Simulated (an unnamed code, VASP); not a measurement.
## CaS in two plane-wave programs

Aim: how closely do two programs agree when they are given the same cell, functional and k mesh? The cell is generated by rule, not measured, and may not be a known phase. The structure shown is the end of the unnamed-code relaxation below.

Calculated with the unnamed code; plane waves, with VASP 6.6.1 beside it; single point at LDA.

### Step 1. Starting point

The structure is tetragonal, space group I4/mmm (No. 139). Conventional cell: a = 3.967 Å, b = 3.967 Å, c = 5.551 Å, α = 90.00°, β = 90.00°, γ = 90.00°. Nearest to S lie 6 Ca at 2.78 to 2.81 Å. Ca has 6 S at 2.78 to 2.81 Å nearest. Farther neighbours and most contacts between anions are not listed.

### Step 2. The unnamed code: relaxation, LDA

The unnamed code runs on its default PAW (the set named soft_2) files.

This run makes the geometry at which the two programs are then compared.

input.yaml reads:

```yaml
crystal:
  lattice:
    - [3.967, 0.0, 0.0]
    - [0.0, 3.967, 0.0]
    - [0.0, 0.0, 5.7798703586]
  atoms:
    - { symbol: S, position: [0.0, 0.0, 0.0] }
    - { symbol: Ca, position: [0.5, 0.5, 0.0] }
    - { symbol: S, position: [0.5, 0.5, 0.5] }
    - { symbol: Ca, position: [0.0, 0.0, 0.5] }
kpoints:
  mp_grid: { grid: [6, 6, 4] }
scf:
  occupations: { method: fixed }
  max_iter: 120
hamiltonian:
  xc: lda
output: {}
relax:
  f_tol: 0.01
  max_steps: 40
  cell: { fix: [a, b, angles] }
```

Launch:

```sh
$ dft run input.yaml --threads 8 --pin off --max-ram 20480MiB --backend cpu --events-out ev --progress --plain --runs-dir out
```

Numbers of over 12 decimals in the logs are rounded to 6 here.

Log:

```text
Engine: dft, aarch64-unknown-linux-gnu
Pseudopotentials: kind: paw
Pseudopotential: S, paw, valence charge 6, recommended cutoff 420 eV (normal), S.paw
Pseudopotential: Ca, paw, valence charge 10, recommended cutoff 420 eV (normal), Ca.paw
Functional definition: SPW92
  exchange = slater_x
  correlation = pw_c
Crystal: 4 atoms, lattice volume = 90.958 Å³
Basis set: ecut = 420 eV, 1803 PW (Γ)
Bands: 20, of which v1, the nominal top of the filled ones, is band 16 counted from 1 (15 counted from 0)
Symmetry: 32 space group operations
Space group: I4/mmm (ITA 139), of the structure as read, at distance tolerance 4.5e-5 Å
k-points: 30 of 144
Non-local potential: S, projectors of the file, l = 0: 2, l = 1: 2, l = 2: 2
Non-local potential: Ca, projectors of the file, l = 0: 3, l = 1: 2, l = 2: 2
PAW form: soft (Blöchl's): semilocal exchange-correlation on the pseudo side does not see the compensation charge
PAW frozen core: S, regenerated for the run's functional, and the local potential with it (the file was generated under x = pbe(κ = 0.804, μ = 0.219515), c = pbe(β = 0.066725))
PAW frozen core: Ca, regenerated for the run's functional, and the local potential with it (the file was generated under x = pbe(κ = 0.804, μ = 0.219515), c = pbe(β = 0.066725))
PAW one-centre angular grid: S, 110 points (default); XC on 64 Gauss nodes
PAW one-centre angular grid: Ca, 110 points (default); XC on 64 Gauss nodes
Initial density: superposition of atomic densities (neutral atoms: chi_scale 0, normalization atom), corrected by the library's trained network
Initial wavefunctions: pseudopotential atomic-orbital guess
Functional: x = slater, c = lda
SCF iter   1: F=—  HF=-5293.341084 eV  |F-HF|=—  |Δ(HF+E_count)|=         —  Δρ=5.75e-3  dr2=3.07e-2  ethr=1.77e-3  ⟨swp⟩=4.5  Hψ=2611  notcnv=0  defer=42
preconditioner: auto → Resta (q_TF=auto, 2.292 Å⁻¹)  ε∞=2.8  [insulator: Δε(μ)=2.013 eV  Ē_g=15.363 eV  n_scr=20 (ndim 8)  ℏωp=20.6 eV  f_vac=0.000  ε∞_Penn≈2.8]
SCF iter   2: F=—  HF=-5293.333505 eV  |F-HF|=—  |Δ(HF+E_count)|=   7.58e-3  Δρ=3.02e-3  dr2=6.49e-3  ethr=9.60e-5  ⟨swp⟩=2.5  Hψ=1063  notcnv=0  defer=58
SCF iter   3: F=—  HF=-5293.331869 eV  |F-HF|=—  |Δ(HF+E_count)|=   1.64e-3  Δρ=4.50e-4  dr2=1.13e-4  ethr=2.03e-5  ⟨swp⟩=2.1  Hψ=845  notcnv=0  defer=58
SCF iter   4: F=—  HF=-5293.331871 eV  |F-HF|=—  |Δ(HF+E_count)|=   2.00e-6  Δρ=4.91e-5  dr2=2.44e-6  ethr=3.53e-7  ⟨swp⟩=1.4  Hψ=630  notcnv=0  defer=31
SCF iter   5: F=—  HF=-5293.331874 eV  |F-HF|=—  |Δ(HF+E_count)|=   2.38e-6  Δρ=1.97e-5  dr2=5.63e-7  ethr=7.62e-9  ⟨swp⟩=2.3  Hψ=950  notcnv=0  defer=22
SCF iter   6: F=-5293.331873 eV  HF=-5293.331873 eV  |F-HF|=8.19e-11  |Δ(HF+E_count)|=   1.63e-7  Δρ=3.14e-6  dr2=6.91e-9  ethr=3.13e-10  ⟨swp⟩=3.0  Hψ=2353  notcnv=0
SCF 1 converged in 6 iterations: F = -5293.331873 eV  dr2 = 6.91e-9
  greatest PAW one-centre occupation: 0.996 electrons in one spin orbital (limit 2), on the Ca atom at site 3 (counted from 0), in its partial waves of l = 0
relax step   1: F+E_penalty+E_count = -5293.33187343 eV  Δ(F+E_penalty+E_count) = +0.000e0 eV  max|allowed force component| = 6.539e-30 eV/Å  Δτ_max = 0.0000 Å  P = -3.162 GPa  Ω = 90.958 Å³  fix = [a, b, alpha, beta, gamma]  reactions: a -2.225, b -2.225 GPa  (6 SCF iters, dr2 threshold 1.00e-7 eV, accepted)
[...]
relax step   2: F+E_penalty+E_count = -5293.39010837 eV  Δ(F+E_penalty+E_count) = -5.823e-2 eV  max|allowed force component| = 4.172e-30 eV/Å  Δτ_max = 0.0000 Å  P = -0.233 GPa  Ω = 86.524 Å³  energy of the carried Pulay correction = +1.741e-4 eV  fix = [a, b, alpha, beta, gamma]  reactions: a -1.130, b -1.130 GPa  (5 SCF iters, dr2 threshold 4.00e-7 eV, accepted)
[...]
relax step   3: F+E_penalty+E_count = -5293.39367406 eV  Δ(F+E_penalty+E_count) = -3.566e-3 eV  max|allowed force component| = 5.645e-30 eV/Å  Δτ_max = 0.0000 Å  P = -1.071 GPa  Ω = 87.573 Å³  energy of the carried Pulay correction = +1.321e-4 eV  fix = [a, b, alpha, beta, gamma]  reactions: a -1.403, b -1.403 GPa  (5 SCF iters, dr2 threshold 4.00e-7 eV, accepted)
[...]
relax step   4: F+E_penalty+E_count = -5293.39397781 eV  Δ(F+E_penalty+E_count) = -3.038e-4 eV  max|allowed force component| = 2.317e-30 eV/Å  Δτ_max = 0.0000 Å  P = -0.906 GPa  Ω = 87.355 Å³  energy of the carried Pulay correction = +1.408e-4 eV  fix = [a, b, alpha, beta, gamma]  reactions: a -1.346, b -1.346 GPa  (3 SCF iters, dr2 threshold 4.00e-7 eV, accepted)
[...]
relax step   5: F+E_penalty+E_count = -5293.39385433 eV  Δ(F+E_penalty+E_count) = +1.235e-4 eV  max|allowed force component| = 2.256e-30 eV/Å  Δτ_max = 0.0000 Å  P = -0.906 GPa  Ω = 87.355 Å³  fix = [a, b, alpha, beta, gamma]  reactions: a -1.347, b -1.347 GPa  stress off target by 2.45e-2 GPa on what of the cell is left free  SCF on the basis re-selected at this cell (its energy is not comparable with the rows above)  (5 SCF iters)
basis re-selected at this cell: Δ(F+E_penalty+E_count) = +1.235e-4 eV, ΔP = -0.000 GPa vs the last step (what re-selecting the basis moved, of the pressure what is left beyond the Pulay correction that the steps carried, after the strain that the cell walked since its last selection, with what the two solves' SCF thresholds leave and, on support functions, any second-order correction that the steps lacked; it is no m [...]
SCF converged after 5 iterations
Free energy (F): -5293.393854 eV
Harris-Foulkes:  -5293.393854 eV  (|F-HF|=1.82e-12)
Internal energy: -5293.393854 eV  (E = F + TS)
E sigma→0 (E₀):  -5293.393854 eV
Fermi energy:    6.344229 eV
--- Per-component energies (eV) ---
  E_band       = -253.918390
  E_kinetic    = 774.789973
  E_local      = -1605.329041  (includes V_loc(G=0)·N_el)
  E_nonlocal   = 192.416348
  E_hartree    = 523.879784
  E_xc         = -466.879292
  E_vxc        = -520.609266  (∫ρ·V_xc dr)
  E_paw        = -2770.261101  (= ΣΔE_a)
  E_vpaw       = -142.945914  (= ΣTr[D̂ρ^β])
  E_aug_tail   = -0.000007  (compensation charges beyond the density's cutoff)
  E_ewald      = -1942.883245
  E_core_change = 0.872727  (= ΣΔE_core)
  E_smearing   = -0.000000  (= −TS)
  E_closure    = -0.000000  (closes the sum)
  Σ components = -5293.393854   (vs F -5293.393854, Δ=0.00e0)
--- Forces (eV/Å), atoms counted from 1 ---
  atom   1  S     -0.00000000    -0.00000000     0.00000000
  atom   2  Ca     0.00000000    -0.00000000     0.00000000
  atom   3  S      0.00000000    -0.00000000     0.00000000
  atom   4  Ca     0.00000000     0.00000000     0.00000000
  max |Σ_I F_I| component: 4.29e-30 eV/Å
--- Stress (GPa, compression-positive) ---
       -1.347021       0.000000       0.000000
        0.000000      -1.347021       0.000000
        0.000000       0.000000      -0.024489
  P = ⅓ Tr σ = -0.9062 GPa (-9.062 kbar)
--- Relaxed structure (4 steps of the walk, 4 accepted, 1 SCFs on fresh bases) ---
  F+E_penalty+E_count = -5293.39385433 eV   max|allowed force component| = 2.256e-30 eV/Å   (the final SCF, on the basis selected at the relaxed cell)
  cell:  # Å, volume = 87.3551 Å³
    - [3.967, 0, 0.0]
    - [0, 3.967, 0.0]
    - [0.0, 0.0, 5.550908]
  atoms:
    - { symbol: S, position: [0, 0, 0] }
    - { symbol: Ca, position: [0.5, 0.5, 0] }
    - { symbol: S, position: [0.5, 0.5, 0.5] }
    - { symbol: Ca, position: [0, 0, 0.5] }
```

It took 2 s on 8 threads of Arm Neoverse V1, shared host; peak memory 0.41 GiB.

### Step 3. VASP: single point, LDA

The same cell, functional (in two slightly different forms) and mesh now go to VASP, with its own data sets and cutoff.

Lines of VASP's logs that name or quote its potential files are left out.

INCAR reads:

```
SYSTEM = CaS
PREC = Accurate
ENCUT = 400
EDIFF = 1E-06
NELM = 100
ISMEAR = 0
SIGMA = 0.01
LREAL = .FALSE.
ALGO = Normal
GGA = CA
NBANDS = 22
LORBIT = 11
LWAVE = .FALSE.
LCHARG = .FALSE.
KPAR = 4
ISIF = 2
```

POSCAR reads:

```
CaS
1.0
    3.9670000000      0.0000000000      0.0000000000
    0.0000000000      3.9670000000      0.0000000000
    0.0000000000      0.0000000000      5.5509075989
S Ca
2 2
Direct
    0.0000000000      0.0000000000      0.0000000000
    0.5000000000      0.5000000000      0.5000000000
    0.5000000000      0.5000000000      0.0000000000
    0.0000000000      0.0000000000      0.5000000000
```

KPOINTS reads:

```
Automatic mesh
0
Gamma
6 6 4
0 0 0
```

The projector-augmented-wave data sets are S and Ca_sv (LDA family, release 64).

Launch:

```sh
$ mpirun -np 4 vasp_std
```

Log:

```text
[banner, memory and clock lines left out]
running    4 mpi-ranks, on    1 nodes
 distrk:  each k-point on    1 cores,    4 groups
 distr:  one band on    1 cores,    1 groups

 POSCAR found type information on POSCAR S Ca
 POSCAR found :  2 types and       4 ions
 LDA part: xc-table for (Slater(with rela. corr.)+CA(PZ))
 , standard interpolation
 POSCAR, INCAR and KPOINTS ok, starting setup
 FFT: planning ... GRIDC
 FFT: planning ... GRID_SOFT
 FFT: planning ... GRID
 WAVECAR not read
 entering main loop
       N       E                     dE             d eps       ncg     rms          rms(c)
DAV:   1     0.234452802966E+03    0.23445E+03   -0.13489E+04  1320   0.112E+03
DAV:   2    -0.497349044920E+01   -0.23943E+03   -0.22869E+03  1512   0.335E+02
DAV:   3    -0.225039727967E+02   -0.17530E+02   -0.17404E+02  2208   0.751E+01
DAV:   4    -0.234241536053E+02   -0.92018E+00   -0.91886E+00  2030   0.152E+01
DAV:   5    -0.234531721390E+02   -0.29019E-01   -0.29015E-01  1908   0.208E+00    0.739E+00
DAV:   6    -0.229287686046E+02    0.52440E+00   -0.12630E+00  1658   0.433E+00    0.506E+00
DAV:   7    -0.228683632018E+02    0.60405E-01   -0.29010E-01  1868   0.262E+00    0.221E+00
DAV:   8    -0.228628836195E+02    0.54796E-02   -0.46161E-02  1866   0.140E+00    0.277E-01
DAV:   9    -0.228622912144E+02    0.59241E-03   -0.35097E-03  1722   0.370E-01    0.122E-01
DAV:  10    -0.228624159108E+02   -0.12470E-03   -0.65500E-04  2516   0.147E-01    0.271E-02
DAV:  11    -0.228624154338E+02    0.47702E-06   -0.10475E-04  1756   0.905E-02    0.960E-03
DAV:  12    -0.228624132455E+02    0.21883E-05   -0.13711E-05  1866   0.264E-02    0.289E-03
DAV:  13    -0.228624132585E+02   -0.13009E-07   -0.35614E-07  1188   0.496E-03
   1 F= -.22862413E+02 E0= -.22862413E+02  d E =-.215239E-33
```

OUTCAR, selected parts (step 3):

```text
ion  position               nearest neighbor table
   1  0.000  0.000  0.000-   4 2.78   4 2.78   3 2.81   3 2.81   3 2.81   3 2.81
   2  0.500  0.500  0.500-   3 2.78   3 2.78   4 2.81   4 2.81   4 2.81   4 2.81
   3  0.500  0.500  0.000-   2 2.78   2 2.78   1 2.81   1 2.81   1 2.81   1 2.81
   4  0.000  0.000  0.500-   1 2.78   1 2.78   2 2.81   2 2.81   2 2.81   2 2.81

  LATTYP: Found a simple tetragonal cell.
 ALAT       =     3.9670000000
 C/A-ratio  =     1.3992708845

 Subroutine GETGRP returns: Found 16 space group operations
 (whereof 16 operations were pure point group operations)

The static configuration has the point symmetry D_4h.

 Found     30 irreducible k-points:

   k-points           NKPTS =     30   k-points in BZ     NKDIM =     30   number of bands    NBANDS=     22

   dimension x,y,z NGX =    28 NGY =   28 NGZ =   36
   dimension x,y,z NGXF=    56 NGYF=   56 NGZF=   72

   ENCUT  =  400.0 eV  29.40 Ry    5.42 a.u.   6.47  6.47  9.05*2*pi/ulx,y,z

   NELECT =      32.0000    total number of electrons

 k-points in reciprocal lattice and weights: Automatic mesh
   0.00000000  0.00000000  0.00000000       0.007
   0.16666667  0.00000000  0.00000000       0.028
   0.33333333  0.00000000  0.00000000       0.028
   0.50000000  0.00000000  0.00000000       0.014
   0.16666667  0.16666667  0.00000000       0.028
   0.33333333  0.16666667  0.00000000       0.056
   0.50000000  0.16666667  0.00000000       0.028
   0.33333333  0.33333333  0.00000000       0.028
   0.50000000  0.33333333  0.00000000       0.028
[...]
0.50000000  0.33333333  0.50000000       0.028
   0.50000000  0.50000000  0.50000000       0.007

 average (electrostatic) potential at core
       1 -87.0762       2 -87.0762       3 -44.5212       4 -44.5212

 E-fermi :   3.0652

 k-point     1 :       0.0000    0.0000    0.0000
  band No.  band energies     occupation
    ...
     12       2.0883      2.00000
     13       2.0883      2.00000
     14       2.9692      2.00000
     15       2.9692      2.00000
     16       2.9831      2.00000
     17       4.9694      0.00000
     18       6.8881      0.00000
     19       6.8881      0.00000
     20       6.9697      0.00000
     21       7.1941      0.00000
    ...

 k-point     2 :       0.1667    0.0000    0.0000
  band No.  band energies     occupation
    ...
     12       1.4203      2.00000
     13       1.9529      2.00000
     14       2.1361      2.00000
     15       2.6285      2.00000
     16       2.7471      2.00000
     17       5.7148      0.00000
     18       6.9509      0.00000
     19       7.0660      0.00000
     20       7.3796      0.00000
     21       7.7489      0.00000
    ...

 k-point     3 :       0.3333    0.0000    0.0000
  band No.  band energies     occupation
    ...
     12       0.9230      2.00000
     13       0.9953      2.00000
     14       1.7391      2.00000
     15       2.0644      2.00000
     16       2.1655      2.00000
     17       7.2109      0.00000
     18       7.2959      0.00000
     19       7.5719      0.00000
     20       8.1421      0.00000
     21       8.4367      0.00000
    ...

  Total       -0.5997883     -0.5997883      0.1360483      0.0000000     -0.0000000      0.0000000
  in kB      -11.0006956    -11.0006956      2.4952571      0.0000000     -0.0000000      0.0000000
  external PRESSURE =      -6.5020447 kB  Pullay stress =       0.0000000 kB

  energy-cutoff  :      400.00
  volume of cell :       87.36
      direct lattice vectors                 reciprocal lattice vectors
     3.967000000  0.000000000  0.000000000     0.252079657  0.000000000  0.000000000
     0.000000000  3.967000000  0.000000000     0.000000000  0.252079657  0.000000000
     0.000000000  0.000000000  5.550907599     0.000000000  0.000000000  0.180150720

 POSITION                                       TOTAL-FORCE (eV/Angst)
 -----------------------------------------------------------------------------------
      0.00000      0.00000      0.00000         0.000000      0.000000      0.000000
      1.98350      1.98350      2.77545         0.000000      0.000000      0.000000
      1.98350      1.98350      0.00000        -0.000000     -0.000000     -0.000000
      0.00000      0.00000      2.77545         0.000000      0.000000     -0.000000
 -----------------------------------------------------------------------------------
    total drift:                                0.000000      0.000000      0.000000

  FREE ENERGIE OF THE ION-ELECTRON SYSTEM (eV)
  ---------------------------------------------------
  free  energy   TOTEN  =       -22.8624132585 eV

  energy  without entropy=      -22.8624132585  energy(sigma->0) =      -22.86241326

 total charge
# of ion       s       p       d       tot
------------------------------------------
    1        1.315   2.472   0.000   3.786
    2        1.315   2.472   0.000   3.786
    3        2.036   5.855   0.278   8.170
    4        2.036   5.855   0.278   8.170
--------------------------------------------------
tot          6.702  16.654   0.556  23.912

[... 3 further parts left out ...]
```

The run ends at a pressure of -0.65 GPa.

### Step 4. Comparison

Known differences besides the PAW data sets themselves: the two LDA forms differ slightly; fixed occupations in the unnamed code, narrow Gaussian smearing in VASP; the cutoff is 420 eV in the unnamed code and 400 eV in VASP; the unnamed code makes its cores anew for this functional, VASP keeps those of its LDA data sets; the unnamed code's pressure holds a Pulay correction, VASP's none. Total energies have different zeros and are not compared.

The two programs side by side:

| quantity | unnamed code | VASP | difference |
| --- | --- | --- | --- |
| pressure (GPa) | -0.91 | -0.65 | -0.26 |
| gap on the k mesh (eV) | 1.999 | 1.986 | +0.012 |

### Step 5. Outcome

| Property | Result |
| --- | --- |
| difference in gap on the k mesh (single point, LDA) | 0.012 eV |

What this shows: The difference in gap on the k mesh is 0.012 eV (single point, LDA), within the 0.08 eV picked in this series as the mark of a large difference. How closely two codes agree says nothing of how well the functional describes the real material.

[Lines on the potential files, build, host, timing and source positions are cut from VASP's logs without a mark.]

[Logs are printed without paths, hosts, clocks, repeated set-up lines and the standing remarks that a program may print on its own settings, such as how far it seeks lower states.]

[Hosts, paths, dates, database ids (printed as entryN), source tags and the programs' standing remarks are cut or masked in the printed files.]
